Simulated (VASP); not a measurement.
Computed with LDA (Ceperley-Alder, Perdew-Zunger), VASP's LDA PAW potentials (set 64) (plane waves; VASP).

The input files of a VASP run:

### POSCAR
```
CsSbF6
1
    3.9135150000     2.2594690000     2.6796430000
   -3.9135150000     2.2594690000     2.6796430000
    0.0000000000    -4.5189380000     2.6796430000
Cs Sb F
1 1 6
Direct
  0.5000000000   0.5000000000   0.5000000000
  0.0000000000   0.0000000000   0.0000000000
  0.6955700000   0.0781900000   0.8108400000
  0.3044300000   0.9218100000   0.1891600000
  0.8108400000   0.6955700000   0.0781900000
  0.1891600000   0.3044300000   0.9218100000
  0.0781900000   0.8108400000   0.6955700000
  0.9218100000   0.1891600000   0.3044300000
```

### INCAR
```
# general
SYSTEM =CsSbF6
PREC   =Accurate
ENCUT  =400   # plane-wave cut-off (eV)
LREAL  =.False.
LASPH  =.True.   # aspherical one-centre terms

# electronic loop
EDIFF  =1E-6
NELM   =100   # most electronic steps
ALGO   =Normal   # blocked Davidson
LMAXMIX=4   # l cut-off of mixed one-centre charges

# smearing
ISMEAR =0
SIGMA  =0.01

# ions
IBRION =2   # conjugate gradients
NSW    =50
ISIF   =3   # ions, shape and volume
EDIFFG =-0.01

# output
LWAVE  =.False.
LCHARG =.False.
```

File KPOINTS:
```
Regular mesh
0
gamma
 5 5 5
```

POTCAR, in this order: Cs_sv Sb F (LDA.64 set). Program: vasp_std.

The run wrote:

File OSZICAR:
```
...
DAV:   3    -0.411454125586E+02    0.45371E-04   -0.95894E-05  1922   0.797E-02    0.378E-02
DAV:   4    -0.411453807032E+02    0.31855E-04   -0.68283E-05  1875   0.796E-02    0.588E-03
DAV:   5    -0.411453826309E+02   -0.19278E-05   -0.21644E-05  1879   0.303E-02    0.538E-03
DAV:   6    -0.411453824700E+02    0.16096E-06   -0.15430E-07  1059   0.338E-03
  20 F= -.41145382E+02 E0= -.41145382E+02  d E =-.198853E-02
       N       E                     dE             d eps       ncg     rms          rms(c)
DAV:   1    -0.411397753455E+02    0.56073E-02   -0.39281E+00  1518   0.143E+01    0.297E-01
DAV:   2    -0.411472425822E+02   -0.74672E-02   -0.78672E-02  1717   0.191E+00    0.121E-01
DAV:   3    -0.411470532246E+02    0.18936E-03   -0.40951E-04  1922   0.164E-01    0.772E-02
DAV:   4    -0.411469225761E+02    0.13065E-03   -0.27511E-04  1864   0.158E-01    0.143E-02
DAV:   5    -0.411469290942E+02   -0.65181E-05   -0.88143E-05  1883   0.621E-02    0.112E-02
DAV:   6    -0.411469285730E+02    0.52118E-06   -0.84624E-07  1273   0.713E-03
  21 F= -.41146929E+02 E0= -.41146929E+02  d E =-.353463E-02
       N       E                     dE             d eps       ncg     rms          rms(c)
DAV:   1    -0.411460466009E+02    0.88249E-03   -0.55793E-01  1518   0.540E+00    0.114E-01
DAV:   2    -0.411471049663E+02   -0.10584E-02   -0.11137E-02  1712   0.720E-01    0.446E-02
DAV:   3    -0.411470792348E+02    0.25732E-04   -0.54791E-05  1922   0.601E-02    0.287E-02
DAV:   4    -0.411470609975E+02    0.18237E-04   -0.38952E-05  1856   0.603E-02    0.436E-03
DAV:   5    -0.411470621237E+02   -0.11262E-05   -0.12480E-05  1864   0.230E-02    0.406E-03
DAV:   6    -0.411470620297E+02    0.93960E-07   -0.88177E-08   976   0.258E-03
  22 F= -.41147062E+02 E0= -.41147062E+02  d E =-.366809E-02
       N       E                     dE             d eps       ncg     rms          rms(c)
DAV:   1    -0.411472297452E+02   -0.16762E-03   -0.91899E-02  1518   0.219E+00    0.984E-02
DAV:   2    -0.411472805003E+02   -0.50755E-04   -0.20603E-03  1549   0.308E-01    0.377E-02
DAV:   3    -0.411472552328E+02    0.25267E-04   -0.39866E-05  1921   0.473E-02    0.174E-02
DAV:   4    -0.411472476462E+02    0.75866E-05   -0.15396E-05  1831   0.319E-02    0.352E-03
DAV:   5    -0.411472475990E+02    0.47164E-07   -0.24144E-06  1295   0.101E-02
  23 F= -.41147248E+02 E0= -.41147248E+02  d E =-.185569E-03
       N       E                     dE             d eps       ncg     rms          rms(c)
DAV:   1    -0.411474361742E+02   -0.18853E-03   -0.82611E-01  1518   0.656E+00    0.298E-01
DAV:   2    -0.411478824486E+02   -0.44627E-03   -0.18710E-02  1547   0.927E-01    0.113E-01
DAV:   3    -0.411476574626E+02    0.22499E-03   -0.34575E-04  1922   0.140E-01    0.529E-02
DAV:   4    -0.411475872081E+02    0.70255E-04   -0.14484E-04  1831   0.979E-02    0.102E-02
DAV:   5    -0.411475871385E+02    0.69584E-07   -0.23371E-05  1915   0.309E-02    0.665E-03
DAV:   6    -0.411475867820E+02    0.35653E-06   -0.44451E-07  1053   0.462E-03
  24 F= -.41147587E+02 E0= -.41147587E+02  d E =-.524752E-03
       N       E                     dE             d eps       ncg     rms          rms(c)
DAV:   1    -0.411466439276E+02    0.94321E-03   -0.33038E+00  1518   0.131E+01    0.603E-01
DAV:   2    -0.411484547221E+02   -0.18108E-02   -0.76662E-02  1543   0.187E+00    0.225E-01
DAV:   3    -0.411475642786E+02    0.89044E-03   -0.13211E-03  1922   0.279E-01    0.109E-01
DAV:   4    -0.411472715684E+02    0.29271E-03   -0.62772E-04  1831   0.204E-01    0.197E-02
DAV:   5    -0.411472727271E+02   -0.11587E-05   -0.10032E-04  1908   0.642E-02    0.138E-02
DAV:   6    -0.411472712303E+02    0.14968E-05   -0.19911E-06  1464   0.961E-03    0.784E-03
DAV:   7    -0.411472704667E+02    0.76362E-06   -0.22221E-06  1486   0.108E-02
  25 F= -.41147270E+02 E0= -.41147270E+02  d E =-.208437E-03
       N       E                     dE             d eps       ncg     rms          rms(c)
DAV:   1    -0.411473394685E+02   -0.68238E-04   -0.17261E+00  1518   0.947E+00    0.419E-01
DAV:   2    -0.411482564620E+02   -0.91699E-03   -0.37285E-02  1539   0.132E+00    0.166E-01
DAV:   3    -0.411477671150E+02    0.48935E-03   -0.84727E-04  1922   0.212E-01    0.725E-02
DAV:   4    -0.411476361568E+02    0.13096E-03   -0.25080E-04  1839   0.128E-01    0.176E-02
DAV:   5    -0.411476331430E+02    0.30138E-05   -0.43634E-05  1924   0.423E-02    0.893E-03
DAV:   6    -0.411476324945E+02    0.64853E-06   -0.86852E-07  1271   0.650E-03
  26 F= -.41147632E+02 E0= -.41147632E+02  d E =-.570465E-03
       N       E                     dE             d eps       ncg     rms          rms(c)
DAV:   1    -0.411480483761E+02   -0.41523E-03   -0.13302E-01  1518   0.263E+00    0.185E-01
DAV:   2    -0.411478669316E+02    0.18144E-03   -0.30561E-03  1913   0.382E-01    0.735E-02
DAV:   3    -0.411477751524E+02    0.91779E-04   -0.15732E-04  1703   0.865E-02    0.296E-02
DAV:   4    -0.411477546698E+02    0.20483E-04   -0.36461E-05  1915   0.466E-02    0.981E-03
DAV:   5    -0.411477531105E+02    0.15593E-05   -0.63632E-06  1834   0.170E-02    0.290E-03
DAV:   6    -0.411477530660E+02    0.44515E-07   -0.23710E-07   835   0.325E-03
  27 F= -.41147753E+02 E0= -.41147753E+02  d E =-.120571E-03
       N       E                     dE             d eps       ncg     rms          rms(c)
DAV:   1    -0.411477532623E+02   -0.15182E-06   -0.63824E-05  1538   0.572E-02    0.415E-03
DAV:   2    -0.411477531353E+02    0.12703E-06   -0.13707E-06   859   0.837E-03
  28 F= -.41147753E+02 E0= -.41147753E+02  d E =-.120641E-03
       N       E                     dE             d eps       ncg     rms          rms(c)
DAV:   1    -0.411477534833E+02   -0.22096E-06   -0.23865E-04  1538   0.112E-01    0.810E-03
DAV:   2    -0.411477530941E+02    0.38921E-06   -0.54433E-06  1890   0.160E-02
  29 F= -.41147753E+02 E0= -.41147753E+02  d E =-.120600E-03
       N       E                     dE             d eps       ncg     rms          rms(c)
DAV:   1    -0.411477629708E+02   -0.94875E-05   -0.86907E-03  1518   0.673E-01    0.483E-02
DAV:   2    -0.411477497705E+02    0.13200E-04   -0.20137E-04  1929   0.979E-02    0.194E-02
DAV:   3    -0.411477432297E+02    0.65408E-05   -0.10392E-05  1713   0.224E-02    0.780E-03
DAV:   4    -0.411477417519E+02    0.14778E-05   -0.23223E-06  1187   0.124E-02    0.226E-03
DAV:   5    -0.411477416799E+02    0.71959E-07   -0.46285E-07   808   0.494E-03
  30 F= -.41147742E+02 E0= -.41147742E+02  d E =-.109185E-03
       N       E                     dE             d eps       ncg     rms          rms(c)
DAV:   1    -0.411477678647E+02   -0.26113E-04   -0.69116E-03  1534   0.601E-01    0.423E-02
DAV:   2    -0.411477583137E+02    0.95510E-05   -0.16060E-04  1927   0.875E-02    0.168E-02
DAV:   3    -0.411477535800E+02    0.47337E-05   -0.80791E-06  1701   0.196E-02    0.682E-03
DAV:   4    -0.411477524814E+02    0.10986E-05   -0.17352E-06  1071   0.107E-02    0.209E-03
DAV:   5    -0.411477524177E+02    0.63785E-07   -0.37223E-07   800   0.441E-03
  31 F= -.41147752E+02 E0= -.41147752E+02  d E =-.119923E-03
       N       E                     dE             d eps       ncg     rms          rms(c)
DAV:   1    -0.411478254581E+02   -0.72977E-04   -0.84829E-03  1534   0.672E-01    0.518E-02
DAV:   2    -0.411478036732E+02    0.21785E-04   -0.19424E-04  1919   0.955E-02    0.233E-02
DAV:   3    -0.411477936917E+02    0.99815E-05   -0.94506E-06  1923   0.240E-02    0.939E-03
DAV:   4    -0.411477916954E+02    0.19963E-05   -0.29160E-06  1554   0.138E-02    0.117E-03
DAV:   5    -0.411477916928E+02    0.25693E-08   -0.36137E-07   917   0.403E-03
  32 F= -.41147792E+02 E0= -.41147792E+02  d E =-.392752E-04
```

File OUTCAR:
```
------------------------ aborting loop because EDIFF is reached ----------------------------------------
  FORCE on cell =-STRESS in cart. coord.  units (eV):
  Direction    XX          YY          ZZ          XY          YZ          ZX
  --------------------------------------------------------------------------------------
  Total        0.0036229      0.0036229      0.0411489      0.0000000     -0.0000000     -0.0000000
  in kB        0.0486263      0.0486263      0.5522991      0.0000000     -0.0000000     -0.0000000
  external PRESSURE =       0.2165172 kB  Pullay stress =       0.0000000 kB
  volume of cell :      119.37
      direct lattice vectors                 reciprocal lattice vectors
     3.700358028  2.136402755  2.516609799     0.135122060  0.078012756  0.132453324
    -3.700358028  2.136402755  2.516609799    -0.135122060  0.078012756  0.132453324
    -0.000000000 -4.272805510  2.516609799    -0.000000000 -0.156025512  0.132453324
 POSITION                                       TOTAL-FORCE (eV/Angst)
 -----------------------------------------------------------------------------------
      0.00000      0.00000      3.77491         0.000000      0.000000      0.000000
      0.00000     -0.00000      0.00000         0.000000      0.000000     -0.000000
      2.19103     -1.87374      3.91859         0.007818     -0.002314     -0.001366
     -2.19103      1.87374      3.63124        -0.007818      0.002314      0.001366
      0.52719      2.83436      3.91859        -0.001905      0.007928     -0.001366
     -0.52719     -2.83436      3.63124         0.001905     -0.007928      0.001366
     -2.71823     -0.96062      3.91859        -0.005913     -0.005613     -0.001366
      2.71823      0.96062      3.63124         0.005913      0.005613      0.001366
 -----------------------------------------------------------------------------------
    total drift:                                0.000000      0.000000      0.000000
  FREE ENERGIE OF THE ION-ELECTRON SYSTEM (eV)
  ---------------------------------------------------
  free  energy   TOTEN  =       -41.1477916928 eV

  energy  without entropy=      -41.1477916928  energy(sigma->0) =      -41.14779169

 reached required accuracy - stopping structural energy minimisation
```
(Selected blocks of OUTCAR.)

CONTCAR:
```
CsSbF6
   1.00000000000000
     3.7003580284828028    2.1364027549313254    2.5166097992977150
    -3.7003580283300228    2.1364027551959466    2.5166097992977150
    -0.0000000001527789   -4.2728055101272719    2.5166097992977150
  Cs              Sb              F
     1     1     6
Direct
     0.5000000000000000    0.5000000000000000    0.5000000000000000
     0.0000000000000000    0.0000000000000000    0.0000000000000000
     0.6689119443361666    0.0767980377029395    0.8113824845093877
     0.3310880556638331    0.9232019622970606    0.1886175154906122
     0.8113824845074634    0.6689119443309859    0.0767980377100449
     0.1886175154925364    0.3310880556690145    0.9232019622899552
     0.0767980377048637    0.8113824845145690    0.6689119443290614
     0.9232019622951363    0.1886175154854310    0.3310880556709388
```

At this cut-off the stress carries a Pulay error, which pulls relaxed volumes low. Energy and stress use the plane-wave basis of the starting cell.

The structure comes from a computed database's CsSbF6 entry (R-3); how it stands against other phases isn't given here. This run relaxes it. Symmetry was kept, so distortions that lower it aren't found. The run is one of a series of settings (EDIFFG = -0.01, IBRION = 2, ISIF = 3, NSW = 50 against the base run), some of them coarse on purpose.
